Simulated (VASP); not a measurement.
# RuRh (R-3m) in VASP: single point with PBE

Aim: the single point of RuRh with PBE.

All numbers are computed with VASP 6.6.1; they aren't measurements. Logs are shortened: lines on timing, memory, paths and dates and some standing lists are left out, and cuts for length are marked.

**1. The cell of the first run**

The typed cell holds 2 atoms: a = 3.572 Å, b = 3.572 Å, c = 3.572 Å, α = 59.95°, β = 59.95°, γ = 59.95°.

The cell was generated, and may not be a known phase.

**2. Single point, PBE**

INCAR

```
ALGO = Normal ; EDIFF = 1E-6
ENCUT = 500 ; GGA = PE
GGA_COMPAT = F ; ISIF = 2
ISMEAR = 0 ; LASPH = T
LCHARG = T ; LELF = T
LREAL = F ; LVHAR = T
LWAVE = F ; NBANDS = 22
NELM = 120 ; PREC = Accurate
SIGMA = 0.1
```

KPOINTS

```
k-points
0
Gamma
  18 18 18
```

POSCAR

```
RuRh
1.0
    1.7847857576      1.0304465376      2.9176503557
   -1.7847857576      1.0304465376      2.9176503557
    0.0000000000     -2.0608930752      2.9176503557
Ru Rh
1 1
Direct
    0.0000000000      0.0000000000      0.0000000000
    0.5000000000      0.5000000000      0.5000000000
```

Potentials or basis: VASP PAW PBE potentials, release 64 (Ru_pv, Rh_pv).

Launch:

```sh
$ cat potpaw_PBE.64/Ru_pv/POTCAR potpaw_PBE.64/Rh_pv/POTCAR > POTCAR
$ mpirun -np 1 vasp_std > vasp.out
```

OUTCAR:

```text
EDIFF = 1E-6
   ENCUT = 500
   GGA = PE
   ISIF = 2
   ISMEAR = 0
   LASPH = T
   LREAL = F
   NELM = 120
   PREC = Accurate

 ion  position               nearest neighbor table
   1  0.000  0.000  0.000-   2 2.52   2 2.52   2 2.52   2 2.52   2 2.52   2 2.52
   2  0.500  0.500  0.500-   1 2.52   1 2.52   1 2.52   1 2.52   1 2.52   1 2.52

  LATTYP: Found a trigonal (rhomboedric) cell.
 ALAT       =     3.5721091620
 COS(alpha) =     0.5007101534

  Lattice vectors:

 A1 = (   1.7847857576,   1.0304465376,   2.9176503557)
 A2 = (  -1.7847857576,   1.0304465376,   2.9176503557)
 A3 = (   0.0000000000,  -2.0608930752,   2.9176503557)

Analysis of symmetry for initial positions (statically):
=====================================================================
 Subroutine PRICEL returns:
 Original cell was already a primitive cell.

 Routine SETGRP: Setting up the symmetry group for a
 trigonal (rhombohedral) supercell.

 Subroutine GETGRP returns: Found 12 space group operations
 (whereof 12 operations were pure point group operations)
 out of a pool of 12 trial point group operations.

The static configuration has the point symmetry D_3d.

Analysis of symmetry for dynamics (positions and initial velocities):
=====================================================================
 Subroutine PRICEL returns:
 Original cell was already a primitive cell.

 Routine SETGRP: Setting up the symmetry group for a
 trigonal (rhombohedral) supercell.

 Subroutine GETGRP returns: Found 12 space group operations
 (whereof 12 operations were pure point group operations)
 out of a pool of 12 trial point group operations.

The dynamic configuration has the point symmetry D_3d.

 Subroutine INISYM returns: Found 12 space group operations
 (whereof 12 operations are pure point group operations),
 and found     1 'primitive' translations

----------------------------------------------------------------------------------------

                                     Primitive cell

  volume of cell :      32.1956

  direct lattice vectors                    reciprocal lattice vectors
     1.784785758  1.030446538  2.917650356     0.280145669  0.161742177  0.114247183
    -1.784785758  1.030446538  2.917650356    -0.280145669  0.161742177  0.114247183
     0.000000000 -2.060893075  2.917650356     0.000000000 -0.323484355  0.114247183

  length of vectors
     3.572109162  3.572109162  3.572109162     0.343066388  0.343066388  0.343066388

  position of ions in fractional coordinates (direct lattice)
     0.000000000  0.000000000  0.000000000
     0.500000000  0.500000000  0.500000000

  ion indices of the primitive-cell ions
   primitive index   ion index
                 1           1
                 2           2

----------------------------------------------------------------------------------------

 KPOINTS: k-points

Automatic generation of k-mesh.
 Grid dimensions read from file:
 generate k-points for:   18   18   18

 Generating k-lattice:

  Cartesian coordinates                     Fractional coordinates (reciprocal lattice)
     0.015563648  0.008985677  0.006347066     0.055555556  0.000000000  0.000000000
    -0.015563648  0.008985677  0.006347066     0.000000000  0.055555556  0.000000000
     0.000000000 -0.017971353  0.006347066     0.000000000  0.000000000  0.055555556

  Length of vectors
     0.019059244  0.019059244  0.019059244

  Shift w.r.t. Gamma in fractional coordinates (k-lattice)
     0.000000000  0.000000000  0.000000000

 Subroutine IBZKPT returns following result:
 ===========================================

 Found    580 irreducible k-points:

 Following reciprocal coordinates:
            Coordinates               Weight
  0.000000  0.000000  0.000000      1.000000
  0.055556  0.000000  0.000000      6.000000
  0.111111  0.000000  0.000000      6.000000
  0.166667  0.000000  0.000000      6.000000
  0.222222  0.000000  0.000000      6.000000
  0.277778 -0.000000  0.000000      6.000000
[... 16 lines left out ...]
 -0.277778  0.055556 -0.000000     12.000000
 -0.222222  0.055556 -0.000000     12.000000
 [... further k-points ...]
   k-points           NKPTS =    580   k-points in BZ     NKDIM =    580   number of bands    NBANDS=     22
   number of dos      NEDOS =    301   number of ions     NIONS =      2
   total plane-waves  NPLWV =  21952
   dimension x,y,z NGX =    28 NGY =   28 NGZ =   28
   dimension x,y,z NGXF=    56 NGYF=   56 NGZF=   56
   ions per type =               1   1
   NGX,Y,Z   is equivalent  to a cutoff of  13.03, 13.03, 13.03 a.u.
   NGXF,Y,Z  is equivalent  to a cutoff of  26.06, 26.06, 26.06 a.u.
 SYSTEM =  unknown system
   PREC   = accura    normal or accurate (medium, high low for compatibility)
   ISTART =      0    job   : 0-new  1-cont  2-samecut
   ICHARG =      2    charge: 1-file 2-atom 10-const
   ISPIN  =      1    spin polarized calculation?
   LNONCOLLINEAR =      F non collinear calculations
   LSORBIT =      F    spin-orbit coupling
   LASPH  =      T    aspherical Exc in radial PAW
   ENCUT  =  500.0 eV  36.75 Ry    6.06 a.u.   6.51  6.51  6.51*2*pi/ulx,y,z
   NELM   =    120;   NELMIN=  2; NELMDL= -5     # of ELM steps
   EDIFF  = 0.1E-05   stopping-criterion for ELM
   LREAL  =      F    real-space projection
   EDIFFG = 0.1E-04   stopping-criterion for IOM
   NSW    =      0    number of steps for IOM
   IBRION =     -1    ionic relax: 0-MD 1-quasi-New 2-CG
   NFREE  =      0    steps in history (QN), initial steepest desc. (CG)
   ISIF   =      2    stress and relaxation
   ISYM   =      2    0-nonsym 1-usesym 2-fastsym
   POTIM  = 0.5000    time-step for ionic-motion
   TEBEG  =    0.0;   TEEND  =   0.0 temperature during run
   PSTRESS=    0.0 pullay stress
   NELECT =      29.0000    total number of electrons
   NUPDOWN=      -1.0000    fix difference up-down
   EMIN   =  10.00;   EMAX   =-10.00  energy-range for DOS
   EFERMI =   0.00;   METHOD = LEGACY
   ISMEAR =     0;   SIGMA  =   0.10  broadening in eV -4-tet -1-fermi 0-gaus
   EFERMI_NEDOS =   21; number of points for ismear=-14 and -15
   IALGO  =     38    algorithm
   IMIX   =      4    mixing-type and parameters
     AMIX     =   0.40;   BMIX     =  1.00
     AMIX_MAG =   1.60;   BMIX_MAG =  1.00
  volume/ion in A,a.u.               =      16.10       108.63
  Fermi-wavevector in a.u.,A,eV,Ry     =   1.581037  2.987727 34.010201  2.499679
  Thomas-Fermi vector in A             =   2.681174
   LORBIT       =      0    0 simple, 1 ext, 2 COOP (PROOUT), +10 PAW based schemes
   GGA     = PE    functional components
   LHFCALC =     F    Hartree Fock is set to
   AEXX    =    0.0000 exact exchange contribution
   IVDW    =     0    specifies the selected vdW correction
   LEPSILON=     F    determine dielectric tensor
   LRPA    =     F    only Hartree local field effects (RPA)
 non-spin polarized calculation
 Gauss-broadening in eV      SIGMA  =   0.10
  energy-cutoff  :      500.00
  volume of cell :       32.20
 maximum number of plane-waves:       869
 NGX is ok and might be reduce to    28
   NGX = 13   NGY = 13   NGZ = 13

 number of electron      29.0000007 magnetization

 Free energy of the ion-electron system (eV)
  ---------------------------------------------------
  ext. energy  EPLUGINS =         0.00000000
  ---------------------------------------------------
  free energy    TOTEN  =       -14.43015142 eV

  energy without entropy =      -14.40854189  energy(sigma->0) =      -14.41934666

 E-fermi :   9.8462     XC(G=0): -12.9068

 val. band max:        9.8447058738   @ k =  -0.3333   0.1111   0.1111
 cond. band min:       9.8492909394   @ k =   0.2778   0.2222   0.0556
 fundamental gap:      0.0045850657
 Fermi energy:         9.8462081743

 k-point     1 :       0.0000    0.0000    0.0000
  band No.  band energies     occupation
      1     -36.8123      2.00000
      2     -36.8115      2.00000
      3     -36.8115      2.00000
      4     -32.6694      2.00000
      5     -32.6690      2.00000
      6     -32.6690      2.00000
[... 14 lines left out ...]
     21      22.0775      0.00000
     22      22.0775      0.00000

 k-point     2 :       0.0556    0.0000    0.0000
  band No.  band energies     occupation
      1     -36.8121      2.00000
      2     -36.8116      2.00000
      3     -36.8111      2.00000
      4     -32.6714      2.00000
      5     -32.6706      2.00000
      6     -32.6703      2.00000
[... 14 lines left out ...]
     21      22.1566      0.00000
     22      22.1808      0.00000

 k-point     3 :       0.1111    0.0000    0.0000
  band No.  band energies     occupation
      1     -36.8124      2.00000
      2     -36.8106      2.00000
      3     -36.8100      2.00000
      4     -32.6781      2.00000
      5     -32.6742      2.00000
      6     -32.6739      2.00000
[... 14 lines left out ...]
     21      22.4385      0.00000
     22      22.4609      0.00000

 k-point     4 :       0.1667    0.0000    0.0000
  band No.  band energies     occupation
      1     -36.8133      2.00000
      2     -36.8089      2.00000
      3     -36.8082      2.00000
      4     -32.6884      2.00000
      5     -32.6798      2.00000
      6     -32.6795      2.00000
[... 14 lines left out ...]
     21      22.8240      0.00000
     22      22.8437      0.00000

 k-point     5 :       0.2222    0.0000    0.0000
  band No.  band energies     occupation
      1     -36.8144      2.00000
      2     -36.8067      2.00000
      3     -36.8060      2.00000
      4     -32.7010      2.00000
      5     -32.6867      2.00000
      6     -32.6863      2.00000
[... 14 lines left out ...]
     21      23.2273      0.00000
     22      23.2438      0.00000

 k-point     6 :       0.2778   -0.0000    0.0000
  band No.  band energies     occupation
      1     -36.8155      2.00000
      2     -36.8043      2.00000
      3     -36.8037      2.00000
      4     -32.7143      2.00000
      5     -32.6940      2.00000
      6     -32.6936      2.00000
[... 14 lines left out ...]
     21      23.5804      0.00000
     22      23.5935      0.00000

 k-point     7 :       0.3333   -0.0000    0.0000
  band No.  band energies     occupation
      1     -36.8166      2.00000
      2     -36.8021      2.00000
      3     -36.8015      2.00000
      4     -32.7269      2.00000
      5     -32.7008      2.00000
      6     -32.7004      2.00000
[... 324 lines left out ...]
      6     -32.7077      2.00000
[... 14 lines left out ...]
     21      23.3999      0.00000
     22      23.7593      0.00000

 k-point    21 :      -0.3889    0.0556   -0.0000
  band No.  band energies     occupation
      1     -36.8190      2.00000
      2     -36.8029      2.00000
      3     -36.7983      2.00000
      4     -32.7390      2.00000
      5     -32.7098      2.00000
      6     -32.7031      2.00000
[... 14 lines left out ...]
     21      23.6694      0.00000
     22      23.7369      0.00000

 k-point    22 :      -0.3333    0.0556   -0.0000
  band No.  band energies     occupation
      1     -36.8185      2.00000
      2     -36.8046      2.00000
      3     -36.7989      2.00000
      4     -32.7312      2.00000
      5     -32.7061      2.00000
      6     -32.6965      2.00000
[... 14 lines left out ...]
     21      23.3699      0.00000
     22      23.9966      0.00000

 k-point    23 :      -0.2778    0.0556   -0.0000
  band No.  band energies     occupation
      1     -36.8177      2.00000
      2     -36.8064      2.00000
      3     -36.8004      2.00000
      4     -32.7207      2.00000
      5     -32.7004      2.00000
      6     -32.6890      2.00000
[... 14 lines left out ...]
     21      22.8172      0.00000
     22      24.4120      0.00000

 k-point    24 :      -0.2222    0.0556   -0.0000
  band No.  band energies     occupation
      1     -36.8168      2.00000
      2     -36.8080      2.00000
      3     -36.8024      2.00000
      4     -32.7087      2.00000
      5     -32.6936      2.00000
      6     -32.6817      2.00000
[... 14 lines left out ...]
     21      22.3059      0.00000
     22      24.4878      0.00000

 [... further k-points ...]
[... 5 lines left out ...]
  --------------------------------------------------------------------------------------
  -------------------------------------------------------------------------------------
  Total        0.0196915      0.0196915      0.0135768      0.0000000     -0.0000000     -0.0000000
  in kB        0.9799273      0.9799273      0.6756360      0.0000000     -0.0000000     -0.0000000
  external PRESSURE =       0.8784969 kB  Pullay stress =       0.0000000 kB

 VOLUME and BASIS-vectors are now :
 -----------------------------------------------------------------------------
  energy-cutoff  :      500.00
  volume of cell :       32.20
      direct lattice vectors                 reciprocal lattice vectors
     1.784785758  1.030446538  2.917650356     0.280145669  0.161742177  0.114247183
    -1.784785758  1.030446538  2.917650356    -0.280145669  0.161742177  0.114247183
     0.000000000 -2.060893075  2.917650356     0.000000000 -0.323484355  0.114247183

 POSITION                                       TOTAL-FORCE (eV/Angst)
 -----------------------------------------------------------------------------------
      0.00000      0.00000      0.00000         0.000000      0.000000     -0.000000
      0.00000      0.00000      4.37648        -0.000000     -0.000000      0.000000
 -----------------------------------------------------------------------------------
    total drift:                                0.000000     -0.000000      0.000000

  FREE ENERGIE OF THE ION-ELECTRON SYSTEM (eV)
  ---------------------------------------------------
  free  energy   TOTEN  =       -14.4301514235 eV

  energy  without entropy=      -14.4085418914  energy(sigma->0) =      -14.41934666
```

It took 4.7 min on 1 thread of Intel Xeon (Emerald Rapids), shared host; peak memory 0.48 GiB.

Results:

* Free energy: -14.4302 eV
* Pressure: 0.1 GPa
* Band gap on the k mesh: zero (an odd number of electrons rules out a gap without spin polarisation)

Levels at points of the mesh, in eV from the Fermi level:
```csv
k point,band 12,band 13,band 14,band 15,band 16,band 17,band 18,band 19
"(0.00, 0.00, 0.00)",-4.60,1.13,1.13,1.13,2.98,2.98,9.66,11.28
"(0.50, 0.00, 0.00)",-2.20,-1.82,-1.81,-0.84,-0.83,0.75,1.52,11.28
"(0.50, 0.50, 0.00)",-1.55,-0.43,-0.43,-0.15,1.33,2.85,5.59,5.61
"(0.50, 0.50, 0.50)",-2.20,-1.82,-1.82,-0.84,-0.84,0.74,1.51,11.28
```

Caveat: an empty level that is flat over the whole mesh can mark a ghost state of the potentials, or a narrow d or f band.
